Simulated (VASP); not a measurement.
Method: PBE GGA, VASP's PBE PAW potentials (set 64) (plane waves; VASP).

VASP ran on this input.

POSCAR:
```
MnO
1
    4.5288000000     2.2644000000     2.2644000000
    2.2644000000     4.5288000000     2.2644000000
    2.2644000000     2.2644000000     4.5288000000
Mn O
2 2
Direct
  0.0000000000   0.0000000000   0.0000000000
  0.5000000000   0.5000000000   0.5000000000
  0.2500000000   0.2500000000   0.2500000000
  0.7500000000   0.7500000000   0.7500000000
```

KPOINTS:
```
Automatic mesh
0
Gamma
7 7 7
0 0 0
```

### INCAR
```
SYSTEM=MnO
ISPIN=2   # spin-polarised
ISMEAR=0   # Gaussian
PREC=Accurate
EDIFF=1E-6   # SCF stop (eV)
GGA=PE   # PBE
ALGO=Normal   # blocked Davidson
SIGMA=0.05   # width (eV)
ISIF=2   # forces and stress, cell fixed
LORBIT=10
LASPH=.TRUE.   # aspherical one-centre terms
ENCUT=520
LMAXMIX=4   # l cut-off of mixed one-centre charges
LCHARG=.FALSE.
MAGMOM=5.0 5.0 0.0 0.0
NELM=100   # most electronic steps
LWAVE=.FALSE.
LREAL=.FALSE.
```

POTCAR, in this order: Mn_pv O (PBE.64 set). Program: vasp_std.

What VASP printed:

OSZICAR:
```
       N       E                     dE             d eps       ncg     rms          rms(c)
DAV:   1     0.444764689747E+03    0.44476E+03   -0.21718E+04  5016   0.166E+03
DAV:   2     0.111509002045E+01   -0.44365E+03   -0.41705E+03  5080   0.471E+02
DAV:   3    -0.368542831619E+02   -0.37969E+02   -0.37007E+02  5460   0.144E+02
DAV:   4    -0.376674578496E+02   -0.81317E+00   -0.80936E+00  5352   0.220E+01
DAV:   5    -0.376761646125E+02   -0.87068E-02   -0.87034E-02  5280   0.252E+00    0.189E+01
DAV:   6    -0.330705278041E+02    0.46056E+01   -0.27238E+01  5840   0.449E+01    0.155E+01
DAV:   7    -0.327791203591E+02    0.29141E+00   -0.28573E+00  5312   0.202E+01    0.102E+01
DAV:   8    -0.327826318886E+02   -0.35115E-02   -0.43042E-01  5180   0.414E+00    0.646E+00
DAV:   9    -0.327521929301E+02    0.30439E-01   -0.87187E-02  5292   0.317E+00    0.235E+00
DAV:  10    -0.327625524899E+02   -0.10360E-01   -0.37799E-02  5064   0.185E+00    0.504E-01
DAV:  11    -0.327625564596E+02   -0.39698E-05   -0.20482E-03  5296   0.367E-01    0.834E-02
DAV:  12    -0.327626300256E+02   -0.73566E-04   -0.14176E-04  5144   0.903E-02    0.514E-02
DAV:  13    -0.327626535313E+02   -0.23506E-04   -0.11368E-05  5376   0.366E-02    0.379E-02
DAV:  14    -0.327626650575E+02   -0.11526E-04   -0.10985E-05  5100   0.248E-02    0.177E-02
DAV:  15    -0.327626665243E+02   -0.14667E-05   -0.11871E-06  3912   0.105E-02    0.452E-03
DAV:  16    -0.327626665537E+02   -0.29382E-07   -0.30925E-07  2596   0.395E-03
   1 F= -.32762667E+02 E0= -.32761158E+02  d E =-.301678E-02  mag=     9.8069
```

### OUTCAR
```
------------------------ aborting loop because EDIFF is reached ----------------------------------------
  FORCE on cell =-STRESS in cart. coord.  units (eV):
  Direction    XX          YY          ZZ          XY          YZ          ZX
  --------------------------------------------------------------------------------------
  Total       -1.5661500     -1.5661500     -1.5661500     -0.0199835     -0.0199835     -0.0199835
  in kB      -54.0286996    -54.0286996    -54.0286996     -0.6893873     -0.6893873     -0.6893873
  external PRESSURE =     -54.0286996 kB  Pullay stress =       0.0000000 kB
  volume of cell :       46.44
      direct lattice vectors                 reciprocal lattice vectors
     4.528800000  2.264400000  2.264400000     0.331213567 -0.110404522 -0.110404522
     2.264400000  4.528800000  2.264400000    -0.110404522  0.331213567 -0.110404522
     2.264400000  2.264400000  4.528800000    -0.110404522 -0.110404522  0.331213567
 POSITION                                       TOTAL-FORCE (eV/Angst)
 -----------------------------------------------------------------------------------
      0.00000      0.00000      0.00000         0.000000     -0.000000     -0.000000
      4.52880      4.52880      4.52880         0.000000     -0.000000     -0.000000
      2.26440      2.26440      2.26440        -0.000000     -0.000000      0.000000
      6.79320      6.79320      6.79320        -0.000000      0.000000      0.000000
 -----------------------------------------------------------------------------------
    total drift:                                0.000000     -0.000000     -0.000000
  FREE ENERGIE OF THE ION-ELECTRON SYSTEM (eV)
  ---------------------------------------------------
  free  energy   TOTEN  =       -32.7626665537 eV

  energy  without entropy=      -32.7596497743  energy(sigma->0) =      -32.76115816

 total charge

# of ion       s       p       d       tot
------------------------------------------
    1        0.195   6.159   4.944  11.299
    2        0.195   6.159   4.944  11.299
    3        1.560   3.396   0.000   4.956
    4        1.560   3.396   0.000   4.956
--------------------------------------------------
tot          3.511  19.110   9.889  32.510

 magnetization (x)

# of ion       s       p       d       tot
------------------------------------------
    1        0.035   0.025   4.372   4.432
    2        0.035   0.025   4.372   4.432
    3        0.029   0.180   0.000   0.209
    4        0.029   0.180   0.000   0.209
--------------------------------------------------
tot          0.128   0.411   8.744   9.283
```
(Selected blocks of OUTCAR.)

The moments were started parallel, and other spin orders were not tried in this run.

The compound is rock salt MnO in the two-formula cell that can hold the AFM-II order. The run itself is ferromagnetic, with both Mn moments parallel, and so isn't in MnO's antiferromagnetic ground state. The cell was not relaxed at this level. The k-mesh is coarse (spacing up to 0.33 per Å, 2π included), so the numbers may not be converged in it. The run is one of a series of settings (MAGMOM = 5.0 5.0 0.0 0.0 against the base run), some of them coarse on purpose.
